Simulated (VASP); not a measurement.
Calculation: r2SCAN meta-GGA, VASP's PBE PAW potentials (set 64) (plane waves; VASP 6.6.1).

The input files of a VASP run:

**INCAR**
```
# general
SYSTEM =BN
PREC   =Accurate
ENCUT  =620
LREAL  =.False.
LASPH  =.True.

# electronic loop
EDIFF  =1E-6
NELM   =100
ALGO   =Normal
LMIXTAU=.True.

# smearing
ISMEAR =0
SIGMA  =0.05

# functional
METAGGA=R2SCAN

# ions
IBRION =2
NSW    =40
ISIF   =3
EDIFFG =-0.02
PSTRESS=450

# output
LWAVE  =.False.
LCHARG =.False.
```

### POSCAR
```
BN
1.0
  1.2210533565  -2.1149278109   0.0000000000
  1.2210533565   2.1149278109   0.0000000000
  0.0000000000   0.0000000000   4.8920761842
B N
2 2
Direct
  0.3333330000   0.6666670000   0.2500000000
  0.6666670000   0.3333330000   0.7500000000
  0.6666670000   0.3333330000   0.2500000000
  0.3333330000   0.6666670000   0.7500000000
```

**KPOINTS**
```
Automatic mesh
0
Gamma
10 10 5
0 0 0
```

POTCAR, in this order: B N (PBE.64 set). Program: vasp_std.

Output

OUTCAR:
```
 ion  position               nearest neighbor table
   1  0.333  0.667  0.250-   3 1.41   3 1.41   3 1.41
   2  0.667  0.333  0.750-   4 1.41   4 1.41   4 1.41
   3  0.667  0.333  0.250-   1 1.41   1 1.41   1 1.41
   4  0.333  0.667  0.750-   2 1.41   2 1.41   2 1.41
  LATTYP: Found a hexagonal cell.
 ALAT       =     2.4421078897
 C/A-ratio  =     2.0032186968
 Subroutine PRICEL returns:
 Original cell was already a primitive cell.
 Subroutine GETGRP returns: Found 24 space group operations
The static configuration has the point symmetry D_3d.
 The point group associated with its full space group is D_6h.
The dynamic configuration has the point symmetry D_3d.
 Subroutine INISYM returns: Found 24 space group operations
 Subroutine IBZKPT returns following result:
 Found     42 irreducible k-points:

 Following reciprocal coordinates:
            Coordinates               Weight
  0.000000  0.000000  0.000000      1.000000
  0.100000  0.000000  0.000000      6.000000
  0.200000  0.000000  0.000000      6.000000
  0.300000  0.000000  0.000000      6.000000
  0.400000  0.000000  0.000000      6.000000
  0.500000  0.000000  0.000000      3.000000
  0.100000  0.100000  0.000000      6.000000
  0.200000  0.100000  0.000000     12.000000
  0.300000  0.100000  0.000000     12.000000
  0.400000  0.100000  0.000000     12.000000
  0.200000  0.200000  0.000000      6.000000
  0.300000  0.200000  0.000000     12.000000
  0.400000  0.200000  0.000000      6.000000
  0.300000  0.300000  0.000000      6.000000
  0.000000  0.000000  0.200000      2.000000
  0.100000  0.000000  0.200000     12.000000
  0.200000  0.000000  0.200000     12.000000
  0.300000  0.000000  0.200000     12.000000
  0.400000  0.000000  0.200000     12.000000
  0.500000  0.000000  0.200000      6.000000
...
```

OSZICAR:
```
       N       E                     dE             d eps       ncg     rms          rms(c)
DAV:   1     0.677147912984E+02    0.67715E+02   -0.10070E+04  1008   0.154E+03
DAV:   2    -0.416516134412E+02   -0.10937E+03   -0.10151E+03  1520   0.343E+02
DAV:   3    -0.454310873301E+02   -0.37795E+01   -0.37542E+01  1284   0.605E+01
DAV:   4    -0.454565667584E+02   -0.25479E-01   -0.25459E-01  1188   0.540E+00
DAV:   5    -0.454568336453E+02   -0.26689E-03   -0.26668E-03  1284   0.505E-01    0.116E+01
DAV:   6    -0.386489479134E+02    0.68079E+01   -0.56905E+00  1164   0.218E+01    0.629E+00
DAV:   7    -0.372414122085E+02    0.14075E+01   -0.83541E-01  1184   0.106E+01    0.290E+00
DAV:   8    -0.392788214494E+02   -0.20374E+01   -0.15821E+00  1144   0.125E+01    0.214E+00
DAV:   9    -0.374358426232E+02    0.18430E+01   -0.63691E-01  1016   0.956E+00    0.261E-01
DAV:  10    -0.375520012622E+02   -0.11616E+00   -0.16283E-01  1048   0.471E+00    0.166E-01
DAV:  11    -0.375705076945E+02   -0.18506E-01   -0.54117E-03  1248   0.911E-01    0.193E-01
DAV:  12    -0.375734414313E+02   -0.29337E-02   -0.68296E-03  1048   0.106E+00    0.139E-01
DAV:  13    -0.375868240047E+02   -0.13383E-01   -0.35200E-03  1096   0.739E-01    0.457E-02
DAV:  14    -0.375869528908E+02   -0.12889E-03   -0.11404E-04  1264   0.135E-01    0.220E-02
DAV:  15    -0.375869036454E+02    0.49245E-04   -0.53263E-05  1112   0.997E-02    0.493E-03
DAV:  16    -0.375869969745E+02   -0.93329E-04   -0.22173E-05  1080   0.718E-02    0.221E-03
DAV:  17    -0.375869912829E+02    0.56916E-05   -0.56460E-07   816   0.105E-02    0.126E-03
DAV:  18    -0.375869933529E+02   -0.20700E-05   -0.25120E-07   608   0.610E-03    0.417E-04
DAV:  19    -0.375869934458E+02   -0.92921E-07   -0.35833E-08   580   0.334E-03
   1 F= -.30490312E+02 E0= -.30490312E+02  d E =-.304903E+02
```

File OUTCAR:
```
------------------------ aborting loop because EDIFF is reached ----------------------------------------
  FORCE on cell =-STRESS in cart. coord.  units (eV):
  Direction    XX          YY          ZZ          XY          YZ          ZX
  --------------------------------------------------------------------------------------
  Total        7.1513323      7.1513415      7.0309409     -0.0000000     -0.0000000      0.0000000
  in kB      453.4653885    453.4659711    445.8313819     -0.0000000     -0.0000000      0.0000000
  external PRESSURE =       0.9209138 kB  Pullay stress =     450.0000000 kB
  volume of cell :       25.27
      direct lattice vectors                 reciprocal lattice vectors
     1.221053356 -2.114927811  0.000000000     0.409482516 -0.236414689  0.000000000
     1.221053356  2.114927811  0.000000000     0.409482516  0.236414689  0.000000000
     0.000000000  0.000000000  4.892076184     0.000000000  0.000000000  0.204412189
  FREE ENERGIE OF THE ION-ELECTRON SYSTEM (eV)
  ---------------------------------------------------
  free  energy   TOTEN  =       -37.5869934458 eV

  energy  without entropy=      -37.5869934458  energy(sigma->0) =      -37.58699345
  enthalpy is  TOTEN    =       -30.4903117145 eV   P V=        7.0966817313

 reached required accuracy - stopping structural energy minimisation
```
(Selected blocks of OUTCAR.)

**OUTCAR**
```
 val. band max:        5.9194632373   @ k =   0.2000   0.2000   0.0000

 cond. band min:      10.6159622929   @ k =   0.5000   0.0000   0.4000


 Fermi energy:         6.2368471300

 k-point     1 :       0.0000    0.0000    0.0000
  band No.  band energies     occupation
      1     -14.8103      2.00000
      2     -12.7703      2.00000
      3      -3.3990      2.00000
      4       3.8865      2.00000
      5       3.8866      2.00000
      6       4.0783      2.00000
      7       4.3812      2.00000
      8       4.3813      2.00000
      9      15.2730      0.00000
     10      17.7581      0.00000
     11      17.7582      0.00000
     12      18.7698      0.00000

 k-point     2 :       0.1000    0.0000    0.0000
  band No.  band energies     occupation
      1     -14.5833      2.00000
      2     -12.5774      2.00000
      3      -3.1005      2.00000
      4       2.9825      2.00000
      5       3.4474      2.00000
      6       3.5548      2.00000
      7       3.9914      2.00000
      8       4.2942      2.00000
      9      15.6257      0.00000
     10      17.5319      0.00000
     11      18.7379      0.00000
     12      18.8139      0.00000

 k-point     3 :       0.2000    0.0000    0.0000
  band No.  band energies     occupation
      1     -13.9165      2.00000
      2     -12.0204      2.00000
      3      -2.2196      2.00000
      4       0.8331      2.00000
      5       1.5719      2.00000
      6       2.4793      2.00000
      7       3.1039      2.00000
      8       4.8895      2.00000
      9      16.3226      0.00000
     10      16.4773      0.00000
     11      16.9636      0.00000
     12      19.2274      0.00000

 k-point     4 :       0.3000    0.0000    0.0000
  band No.  band energies     occupation
      1     -12.8650      2.00000
      2     -11.1918      2.00000
      3      -1.6381      2.00000
      4      -0.8116      2.00000
      5      -0.7690      2.00000
      6       1.5111      2.00000
...
```

The compound is BN in the hex structure. It was relaxed first under an external pressure of 45 GPa.
